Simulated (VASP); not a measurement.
Input for VASP

### POSCAR
```
TlCl
1
    3.8400000000     0.0000000000     0.0000000000
    0.0000000000     3.8400000000     0.0000000000
    0.0000000000     0.0000000000     3.8400000000
Tl Cl
1 1
Direct
  0.0000000000   0.0000000000   0.0000000000
  0.5000000000   0.5000000000   0.5000000000
```

KPOINTS:
```
Automatic mesh
0
Gamma
5 5 5
0 0 0
```

**INCAR**
```
SYSTEM = TlCl
PREC = Accurate
ENCUT = 400
EDIFF = 1E-6
NELM = 3
ALGO = Normal
LREAL = .FALSE.
LASPH = .TRUE.
ISMEAR = 0
SIGMA = 0.05
GGA = PE
LMAXMIX = 4
LWAVE = .FALSE.
LCHARG = .FALSE.
ISIF = 2
```

POTCAR, in this order: Tl_d Cl (PBE.64 set). Program: vasp_std.

Output

**standard output**
```
 POSCAR found type information on POSCAR TlCl
 POSCAR found :  2 types and       2 ions
 Reading from existing POTCAR
 Reading from existing POTCAR
 LDA part: xc-table for (Slater+PW92), standard interpolation
 POSCAR, INCAR and KPOINTS ok, starting setup
 WAVECAR not read
 entering main loop
       N       E                     dE             d eps       ncg     rms          rms(c)
DAV:   1     0.869007420051E+02    0.86901E+02   -0.90177E+03   296   0.101E+03
DAV:   2    -0.282310939284E+01   -0.89724E+02   -0.86960E+02   358   0.228E+02
DAV:   3    -0.639165914729E+01   -0.35685E+01   -0.35635E+01   292   0.424E+01

 -----------------------------------------------------------------------------
|                                                                             |
|           W    W    AA    RRRRR   N    N  II  N    N   GGGG   !!!           |
|           W    W   A  A   R    R  NN   N  II  NN   N  G    G  !!!           |
|           W    W  A    A  R    R  N N  N  II  N N  N  G       !!!           |
|           W WW W  AAAAAA  RRRRR   N  N N  II  N  N N  G  GGG   !            |
|           WW  WW  A    A  R   R   N   NN  II  N   NN  G    G                |
|           W    W  A    A  R    R  N    N  II  N    N   GGGG   !!!           |
|                                                                             |
|     The electronic self-consistency was not achieved in the given           |
|     number of steps (NELM). The forces and other quantities evaluated       |
|     might not be reliable so examine the results carefully. If you find     |
|     spurious results, we suggest increasing NELM, if you were close to      |
|     convergence or switching to a different ALGO or adjusting the           |
|     density mixing parameters otherwise.                                    |
|                                                                             |
 -----------------------------------------------------------------------------

   1 F= -.63916591E+01 E0= -.63916591E+01  d E =-.275159E-17
```

### OUTCAR
```
------------------------ aborting loop EDIFF was not reached (unconverged)  ----------------------------
  FORCE on cell =-STRESS in cart. coord.  units (eV):
  Direction    XX          YY          ZZ          XY          YZ          ZX
  --------------------------------------------------------------------------------------
  Total        5.2555493      5.2555493      5.2555493     -0.0000000     -0.0000000     -0.0000000
  in kB      148.7082375    148.7082375    148.7082375     -0.0000000     -0.0000000     -0.0000000
  external PRESSURE =     148.7082375 kB  Pullay stress =       0.0000000 kB
  volume of cell :       56.62
      direct lattice vectors                 reciprocal lattice vectors
     3.840000000  0.000000000  0.000000000     0.260416667  0.000000000  0.000000000
     0.000000000  3.840000000  0.000000000     0.000000000  0.260416667  0.000000000
     0.000000000  0.000000000  3.840000000     0.000000000  0.000000000  0.260416667
  FREE ENERGIE OF THE ION-ELECTRON SYSTEM (eV)
  ---------------------------------------------------
  free  energy   TOTEN  =        -6.3916591473 eV

  energy  without entropy=       -6.3916591473  energy(sigma->0) =       -6.39165915
```
(Selected blocks of OUTCAR.)

Problem. Read input and log: which fault does this run have?
(A) a metal was run with a tiny SIGMA on a coarse mesh
(B) NELM is too small, so the electronic loop ends before EDIFF is met
(C) one atom is typed twice, on or next to the same site
(D) LDAUL, LDAUU and LDAUJ hold more entries than there are species

Solution. B, NELM is too small, so the electronic loop ends before EDIFF is met. The run did not converge; its last values are not results. Against the sound run, the energy per atom (σ→0) drops by 0.192 eV/atom; the pressure goes up by 13.82 GPa; the band gap rises by 0.57 eV.

To mend it, set NELM = 100.

The mended run (PBE GGA, plane waves, VASP's PBE PAW potentials (set 64)) converges, and its OSZICAR ends with
```
   1 F= -.60070329E+01 E0= -.60070329E+01  d E =-.120936E-15
```

The compound is TlCl in the CsCl type structure. The cell was not relaxed at this level.
